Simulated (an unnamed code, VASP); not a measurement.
# Te2Pd: VASP beside the unnamed code

Aim: how closely do two programs agree when they are given the same cell, functional and k mesh? The cell is taken from a series of runs on this material, whose earlier steps may have relaxed, scaled, displaced or heated it; both programs get it as it stands.

Main program and level: unnamed code; plane waves, with VASP 6.6.1 beside it; PBEsol.

### Step 1. The structure

The cell holds 3 atoms: 1 Pd and 2 Te. Cell: a = 3.925 Å, b = 3.954 Å, c = 30.424 Å, α = 90.0°, β = 90.0°, γ = 119.8°. Vacuum lies along c.

### Step 2. The unnamed code: zone-centre phonons, PBEsol

The unnamed code runs on its PAW soft_1 files.

Second derivatives magnify differences that forces hide, and they need a tight electronic threshold.

input.yaml reads:

```yaml
crystal:
  lattice:
    - [3.9247204858, 0.0, 0.0]
    - [-1.9623602429, 3.4332400439, 0.0]
    - [0.0, 0.0, 30.424]
  atoms:
    - { symbol: Pd, position: [0.0, 0.0, 0.328687878] }
    - { symbol: Te, position: [0.3321669566, 0.6643339132, 0.3739460892] }
    - { symbol: Te, position: [0.6678330434, 0.3356660868, 0.2834296668] }
  periodic: [true, true, false]
kpoints:
  mp_grid: { grid: [12, 12, 1] }
hamiltonian:
  xc: pbesol
  pseudopotentials: { kind: paw, paw: { folder: soft_1 }, xc_functional: pbe }
scf:
  occupations: { method: gaussian, width: 0.02 }
output:
  eigenvalues: true
phonons:
  method: dfpt
```

Launch:

```
$ dft run input.yaml --threads 4 --pin off --max-ram 16384MiB --backend cpu --events-out ev --progress --plain --runs-dir out
```

Numbers of over 12 decimals in the logs are rounded to 6 here.

Log:

```text
Warning: crystal.symmetry: narrowed to the stabiliser of the run's FFT grids — unitary ops 4 → 2. A phonons.method: dfpt run fills in the rows of the dynamical matrix that it does not solve by its symmetry operations, which is exact only for operations that map its FFT grids onto themselves: filled in by any other, the frequencies could depend on the order in which like atoms are typed, or, by more than the grids' own error, on where the crystal sits among the grids' points. Excluded: 2 operations. The run can therefore solve more perturbations, solve them on more k-points, or both, and cost more. [rest of the remark cut]
Engine: dft, x86_64-unknown-linux-gnu
Pseudopotentials: kind: paw
Pseudopotential: Pd, paw, valence charge 18, recommended cutoff 420 eV (normal), soft_1/Pd.paw
Pseudopotential: Te, paw, valence charge 16, recommended cutoff 420 eV (normal), soft_1/Te.paw
Functional definition: PBEsol
  exchange = pbesol_x
  correlation = pbesol_c
Crystal: 3 atoms, lattice volume = 409.948 Å³
Basis set: ecut = 420 eV, 8125 PW (Γ), exchange–correlation on 54×54×432 points (8 copies of the dense FFT grid, shifted against one another)
Bands: 30, of which v1, the nominal top of the filled ones, is band 25 counted from 1 (24 counted from 0)
Symmetry: 4 space group operations
k-points: 43 of 144 (irreducible under 2 space group operations, time reversal used)
Non-local potential: Pd, projectors of the file, l = 0: 2, l = 1: 2, l = 2: 2, l = 3: 1
Non-local potential: Te, projectors of the file, l = 0: 2, l = 1: 2, l = 2: 2, l = 3: 1
PAW form: soft (Blöchl's): semilocal exchange-correlation on the pseudo side does not see the compensation charge
PAW frozen core: Pd, regenerated for the run's functional, and the local potential with it (the file was generated under x = pbe(κ = 0.804, μ = 0.219515), c = pbe(β = 0.066725))
PAW frozen core: Te, regenerated for the run's functional, and the local potential with it (the file was generated under x = pbe(κ = 0.804, μ = 0.219515), c = pbe(β = 0.066725))
PAW one-centre angular grid: Pd, 590 points (default); XC on 64 Gauss nodes
PAW one-centre angular grid: Te, 590 points (default); XC on 64 Gauss nodes
Initial density: superposition of atomic densities (neutral atoms: chi_scale 0, normalization atom)
Initial wavefunctions: pseudopotential atomic-orbital guess
Functional: x = pbesol(κ = 0.804, μ = 0.123457), c = pbesol(β = 0.046)
SCF iter   1: F=—  HF=-20714.150831 eV  |F-HF|=—  |Δ(HF+E_count)|=         —  Δρ=6.45e-2  dr2=2.57e1  ethr=3.10e-3  ⟨swp⟩=19.0  Hψ=10289  notcnv=0
preconditioner: auto → Resta (q_TF=auto, 1.921 Å⁻¹)  ε∞=2.2  [insulator: Δε(μ)=1.151 eV  Ē_g=7.913 eV  σ=0.020 eV  W_gap=1.00  n_scr=48 (ndim 8)  ℏωp=8.6 eV  f_vac=0.772  D(μ)=0.00/eV (n_scr^D=0)  ε∞_Penn≈2.2  vacuum switching on, ρ_ref=4.5e-3 e/Å³]
SCF iter   2: F=—  HF=-20716.227499 eV  |F-HF|=—  |Δ(HF+E_count)|=    2.08e0  Δρ=6.55e-2  dr2=2.67e1  ethr=3.10e-3  ⟨swp⟩=6.5  Hψ=4426  notcnv=0  defer=44
preconditioner: auto → LDOS  [insulator: Δε(μ)=0.076 eV  Ē_g=10.068 eV  σ=0.020 eV  W_gap=0.72  n_scr=48 (ndim 8)  ℏωp=8.6 eV  f_vac=0.776  D(μ)=2.66/eV (n_scr^D=10)  ε∞_Penn≈1.7  β→1.0]
SCF iter   3: F=—  HF=-20710.688717 eV  |F-HF|=—  |Δ(HF+E_count)|=    5.54e0  Δρ=1.04e-2  dr2=9.11e-1  ethr=3.10e-3  ⟨swp⟩=4.9  Hψ=3835  notcnv=0  defer=35
SCF iter   4: F=—  HF=-20710.540052 eV  |F-HF|=—  |Δ(HF+E_count)|=   1.49e-1  Δρ=1.98e-3  dr2=1.54e-2  ethr=1.82e-3  ⟨swp⟩=4.0  Hψ=2525  notcnv=0  defer=41
SCF iter   5: F=—  HF=-20710.534968 eV  |F-HF|=—  |Δ(HF+E_count)|=   5.08e-3  Δρ=5.20e-4  dr2=1.72e-3  ethr=3.07e-5  ⟨swp⟩=4.4  Hψ=2991  notcnv=0  defer=42
SCF iter   6: F=—  HF=-20710.534883 eV  |F-HF|=—  |Δ(HF+E_count)|=   8.46e-5  Δρ=3.06e-4  dr2=5.36e-4  ethr=3.44e-6  ⟨swp⟩=3.3  Hψ=2896  notcnv=0  defer=41
SCF iter   7: F=—  HF=-20710.534793 eV  |F-HF|=—  |Δ(HF+E_count)|=   9.03e-5  Δρ=6.93e-5  dr2=3.26e-5  ethr=1.07e-6  ⟨swp⟩=3.3  Hψ=2310  notcnv=0  defer=41
SCF iter   8: F=—  HF=-20710.534797 eV  |F-HF|=—  |Δ(HF+E_count)|=   4.32e-6  Δρ=4.55e-5  dr2=1.58e-5  ethr=6.52e-8  ⟨swp⟩=3.1  Hψ=2740  notcnv=0  defer=41
SCF iter   9: F=—  HF=-20710.534797 eV  |F-HF|=—  |Δ(HF+E_count)|=   2.32e-7  Δρ=1.84e-5  dr2=2.48e-6  ethr=3.16e-8  ⟨swp⟩=1.8  Hψ=1518  notcnv=0  defer=41
SCF iter  10: F=—  HF=-20710.534871 eV  |F-HF|=—  |Δ(HF+E_count)|=   7.40e-5  Δρ=2.36e-6  dr2=3.52e-8  ethr=4.96e-9  ⟨swp⟩=2.6  Hψ=1897  notcnv=0  defer=41
SCF iter  11: F=—  HF=-20710.534871 eV  |F-HF|=—  |Δ(HF+E_count)|=   2.50e-9  Δρ=6.33e-7  dr2=2.13e-9  ethr=7.04e-11  ⟨swp⟩=3.9  Hψ=2700  notcnv=0  defer=41
SCF iter  12: F=—  HF=-20710.534871 eV  |F-HF|=—  |Δ(HF+E_count)|=  1.82e-11  Δρ=1.41e-7  dr2=1.11e-10  ethr=4.26e-12  ⟨swp⟩=3.2  Hψ=2638  notcnv=0  defer=41
SCF iter  13: F=-20710.534871 eV  HF=-20710.534871 eV  |F-HF|=5.09e-11  |Δ(HF+E_count)|=  3.89e-10  Δρ=2.30e-8  dr2=1.42e-12  ethr=1.00e-12  ⟨swp⟩=22.7  Hψ=10481  notcnv=0
SCF 1 converged in 13 iterations: F = -20710.534871 eV  dr2 = 1.42e-12
  greatest PAW one-centre occupation: 0.999 electrons in one spin orbital (limit 2), on the Pd atom at site 0 (counted from 0), in its partial waves of l = 0
DFPT response loops at Γ: preconditioner auto → none (the input reference at scf.mixing.eps_inf says where Resta's filter doesn't serve); β = 0.50; Broyden in place of MSR1
SCF converged after 13 iterations
Free energy (F): -20710.534871 eV
Harris-Foulkes:  -20710.534871 eV  (|F-HF|=5.09e-11)
Internal energy: -20710.534871 eV  (E = F + TS)
E sigma→0 (E₀):  -20710.534871 eV
Entropy (-TS):   -0.000000 eV (-0.000 meV/atom)
Fermi energy:    -4.434593 eV
--- Per-component energies (eV) ---
  E_band       = -1554.772105
  E_kinetic    = 793.529140
  E_local      = -109938.499163  (includes V_loc(G=0)·N_el)
  E_nonlocal   = 507.303758
  E_hartree    = 54339.361831
  E_xc         = -381.291600
  E_vxc        = -379.249687  (∫ρ·V_xc dr)
  E_paw        = -12930.890420  (= ΣΔE_a)
  E_vpaw       = -1216.580318  (= ΣTr[D̂ρ^β])
  E_aug_tail   = 0.000383  (compensation charges beyond the density's cutoff)
  E_ewald      = 46898.899051
  E_core_change = 1.052148  (= ΣΔE_core)
  E_smearing   = -0.000000  (= −TS)
  E_closure    = 0.000000  (closes the sum)
  Σ components = -20710.534871   (vs F -20710.534871, Δ=0.00e0)
--- Band table (eV; the first three rows and the last of 43) ---
  k-point 0: bands = [... 21 lower, -6.7076, -5.3977, -4.5814, -4.4947, -2.7848, -2.7733, -0.6679 (-0.6691°), -0.5943, ... 1 higher]
  k-point 1: bands = [... 21 lower, -6.7793, -5.3004, -4.9293, -4.6018, -3.2658, -2.8480, -0.5224 (-0.5239°), -0.3770, ... 1 higher]
  k-point 2: bands = [... 21 lower, -7.0190, -5.6863, -4.9906, -4.9299, -4.1081, -2.9654, -0.2264 (-0.2282°), -0.0984, ... 1 higher]
  k-point 42: bands = [... 21 lower, -7.8207, -7.2413, -6.8901, -5.8895, -4.3720, -3.5114, 0.5317 (0.5317°), 0.7120, ... 1 higher]
  ° read free of the cell's end (the report's vacuum.weakly_bound_levels)
--- Phonons (Γ-DFPT): 9 representative perturbations + reference, on 43 of 144 k-points (Σ response iterations 37) ---
  ASR residual: 7.686e-5 → 0.000e0 eV/Å²; symmetrization residual: 5.343e-5 eV/Å²
  The last average, over the group as it would stand without the narrowing to the FFT grids, took up to 1.627e-5 eV/Å² of the zone centre's force constants
  ASR residual per site (eV/Å²): 7.69e-5 6.24e-5 5.50e-5
  Γ frequencies (cm⁻¹): 0.00 0.00 0.00 122.24 122.92 142.07 203.25 204.47 206.86
  non-analytic LO–TO correction: not included (Born effective charges unavailable; polar crystals: no LO–TO splitting at Γ)
```

Wall time 53 s (4 threads of AMD EPYC 9R45 (Zen 5), shared host); peak memory 2 GiB.

Reading the cycles: dr2 is the Hartree energy of the density residual (eV), the measure of convergence; HF is the Harris–Foulkes estimate of the energy, which meets the free energy F at convergence.

[end of part 1 of 2]

[Lines on the potential files, build, host, timing and source positions are cut from VASP's logs without a mark.]

[Logs are printed without paths, hosts, clocks, repeated set-up lines and the standing remarks that a program may print on its own settings, such as how far it seeks lower states.]

[Hosts, paths, dates, database ids (printed as entryN), source tags and the programs' standing remarks are cut or masked in the printed files.]

[VASP runs that did not converge can be left out without a line of their own.]
